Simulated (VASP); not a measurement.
Output of a VASP run:

### OSZICAR
```
       N       E                     dE             d eps       ncg     rms          rms(c)
DAV:   1     0.144046767778E+03    0.14405E+03   -0.10461E+04  3928   0.159E+03
DAV:   2    -0.158701191541E+02   -0.15992E+03   -0.15166E+03  4604   0.402E+02
DAV:   3    -0.233547298512E+02   -0.74846E+01   -0.73837E+01  5388   0.860E+01
DAV:   4    -0.236453594637E+02   -0.29063E+00   -0.29040E+00  5356   0.149E+01
DAV:   5    -0.236512029762E+02   -0.58435E-02   -0.58430E-02  5340   0.192E+00    0.263E+01
DAV:   6    -0.202418899665E+02    0.34093E+01   -0.16591E+01  4748   0.357E+01    0.109E+01
DAV:   7    -0.202097093475E+02    0.32181E-01   -0.10196E+00  5340   0.871E+00    0.769E+00
DAV:   8    -0.202014936975E+02    0.82156E-02   -0.16783E-01  4576   0.413E+00    0.137E+00
DAV:   9    -0.201944215985E+02    0.70721E-02   -0.47951E-02  5044   0.154E+00    0.456E-01
DAV:  10    -0.201943730101E+02    0.48588E-04   -0.31512E-03  4532   0.694E-01    0.223E-01
DAV:  11    -0.201943677441E+02    0.52660E-05   -0.20108E-04  4568   0.175E-01    0.326E-02
DAV:  12    -0.201943641557E+02    0.35885E-05   -0.44586E-06  5320   0.249E-02    0.741E-03
DAV:  13    -0.201943642523E+02   -0.96629E-07   -0.25418E-07  3736   0.592E-03
   1 F= -.20194364E+02 E0= -.20194255E+02  d E =-.329064E-03
```

### OUTCAR
```
------------------------ aborting loop because EDIFF is reached ----------------------------------------
  FORCE on cell =-STRESS in cart. coord.  units (eV):
  Direction    XX          YY          ZZ          XY          YZ          ZX
  --------------------------------------------------------------------------------------
  Total        4.6900436      1.2354129      4.6900436      0.0000000     -0.0000000      0.0000000
  in kB      336.0105694     88.5091514    336.0105694      0.0000000     -0.0000000      0.0000000
  external PRESSURE =     253.5100968 kB  Pullay stress =       0.0000000 kB
  volume of cell :       22.36
      direct lattice vectors                 reciprocal lattice vectors
     0.000000000  2.297844776  2.205930985    -0.226661670  0.217595203  0.226661670
     2.205930985  0.000000000  2.205930985     0.226661670 -0.217595203  0.226661670
     2.205930985  2.297844776  0.000000000     0.226661670  0.217595203 -0.226661670
  FREE ENERGIE OF THE ION-ELECTRON SYSTEM (eV)
  ---------------------------------------------------
  free  energy   TOTEN  =       -20.1943642523 eV

  energy  without entropy=      -20.1940351887  energy(sigma->0) =      -20.19425456
```
(Selected blocks of OUTCAR.)

**POSCAR**
```
ZrN
1
    0.0000000000     2.2978447759     2.2059309849
    2.2059309849     0.0000000000     2.2059309849
    2.2059309849     2.2978447759     0.0000000000
Zr N
1 1
Direct
  0.0000000000   0.0000000000   0.0000000000
  0.5000000000   0.5000000000   0.5000000000
```

Write an INCAR and KPOINTS that could have produced this output.

Several could match; the one computed here: the input of the run itself, PBE GGA, plane waves, VASP's PBE PAW potentials (set 64).

**KPOINTS**
```
Automatic mesh
0
Gamma
12 12 12
0 0 0
```

**INCAR**
```
SYSTEM = ZrN
PREC = Accurate
ENCUT = 600
EDIFF = 1E-7
NELM = 100
ALGO = Normal
LREAL = .FALSE.
LASPH = .TRUE.
ISMEAR = 1
SIGMA = 0.1
GGA = PE
LMAXMIX = 4
LWAVE = .FALSE.
LCHARG = .FALSE.
ISIF = 2
```

POTCAR, in this order: Zr_sv N (PBE.64 set). Program: vasp_std.

The compound is ZrN in the rock salt structure. This cell was strained or had an atom moved on purpose. The electron count is odd and the run is not spin-polarised, which forces a metal.
